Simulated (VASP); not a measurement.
Calculation: PBE GGA with spin-orbit coupling, VASP's PBE PAW potentials (set 64) (plane waves; VASP).

Input for VASP

**POSCAR**
```
HfS2
11.70
  0.1551282051  -0.2686899145   0.0000000000
  0.1551282051   0.2686899145   0.0000000000
  0.0000000000   0.0000000000   0.5000000000
Hf S
1 2
Cartesian
  0.0000000000   0.0000000000   0.0000000000
  0.1551282051   0.0895634840   0.1250000000
  0.1551282051  -0.0895634840   0.3750000000
```

**KPOINTS**
```
Automatic mesh
0
Gamma
6 6 4
0 0 0
```

### INCAR
```
SYSTEM = HfS2
PREC = Accurate; ENCUT = 400; LREAL = .FALSE.
LASPH = .TRUE.
EDIFF = 1E-6; NELM = 100; ALGO = Normal
LMAXMIX = 6
ISMEAR = 0; SIGMA = 0.05
GGA = PE; GGA_COMPAT = .FALSE.
MAGMOM = 9*0; LSORBIT = .TRUE.
ISIF = 2
LWAVE = .FALSE.; LCHARG = .FALSE.
```

POTCAR, in this order: Hf_pv S (PBE.64 set). Program: vasp_ncl.

What VASP printed:

### OSZICAR
```
       N       E                     dE             d eps       ncg     rms          rms(c)
DAV:   1     0.100037621050E+03    0.10004E+03   -0.93657E+03  1528   0.107E+03
DAV:   2    -0.181444556000E+02   -0.11818E+03   -0.11437E+03  1814   0.265E+02
DAV:   3    -0.252209699437E+02   -0.70765E+01   -0.70214E+01  1776   0.571E+01
DAV:   4    -0.253687517691E+02   -0.14778E+00   -0.14749E+00  1916   0.938E+00
DAV:   5    -0.253713942332E+02   -0.26425E-02   -0.26418E-02  1826   0.123E+00    0.545E+01
DAV:   6    -0.236140613320E+02    0.17573E+01   -0.49472E+00  1590   0.122E+01    0.382E+01
DAV:   7    -0.235211726154E+02    0.92889E-01   -0.95585E-01  1826   0.671E+00    0.186E+01
DAV:   8    -0.235520229797E+02   -0.30850E-01   -0.15122E-01  1870   0.228E+00    0.333E+00
DAV:   9    -0.235229737989E+02    0.29049E-01   -0.97625E-02  1630   0.192E+00    0.944E-01
DAV:  10    -0.235229128871E+02    0.60912E-04   -0.17238E-02  1874   0.800E-01    0.490E-01
DAV:  11    -0.235228766630E+02    0.36224E-04   -0.64263E-04  1720   0.156E-01    0.129E-01
DAV:  12    -0.235228940214E+02   -0.17358E-04   -0.34375E-05  1800   0.433E-02    0.747E-02
DAV:  13    -0.235229026721E+02   -0.86508E-05   -0.14044E-05  1800   0.266E-02    0.602E-02
DAV:  14    -0.235229014239E+02    0.12482E-05   -0.12822E-05  1802   0.224E-02    0.953E-03
DAV:  15    -0.235229019758E+02   -0.55188E-06   -0.15594E-06  1560   0.900E-03
   1 F= -.23522902E+02 E0= -.23522902E+02  d E =-.176108E-19  mag=     0.0000     0.0000     0.0000
```

OUTCAR:
```
------------------------ aborting loop because EDIFF is reached ----------------------------------------
  FORCE on cell =-STRESS in cart. coord.  units (eV):
  Direction    XX          YY          ZZ          XY          YZ          ZX
  --------------------------------------------------------------------------------------
  Total        0.0907948      0.0907948      0.1598671      0.0000000      0.0000000     -0.0000000
  in kB        2.1790744      2.1790741      3.8368079      0.0000000      0.0000000     -0.0000000
  external PRESSURE =       2.7316521 kB  Pullay stress =       0.0000000 kB
  volume of cell :       66.76
      direct lattice vectors                 reciprocal lattice vectors
     1.815000000 -3.143672000  0.000000000     0.275482094 -0.159049672  0.000000000
     1.815000000  3.143672000  0.000000000     0.275482094  0.159049672  0.000000000
     0.000000000  0.000000000  5.850000000     0.000000000  0.000000000  0.170940171
  FREE ENERGIE OF THE ION-ELECTRON SYSTEM (eV)
  ---------------------------------------------------
  free  energy   TOTEN  =       -23.5229019758 eV

  energy  without entropy=      -23.5229019758  energy(sigma->0) =      -23.52290198

 Ion:    1  E_soc:     -1.2851586

 Ion:    2  E_soc:     -0.0030590

 Ion:    3  E_soc:     -0.0030590
```
(Selected blocks of OUTCAR.)

The compound is HfS2 in the 1T layered structure. The cell was not relaxed at this level.
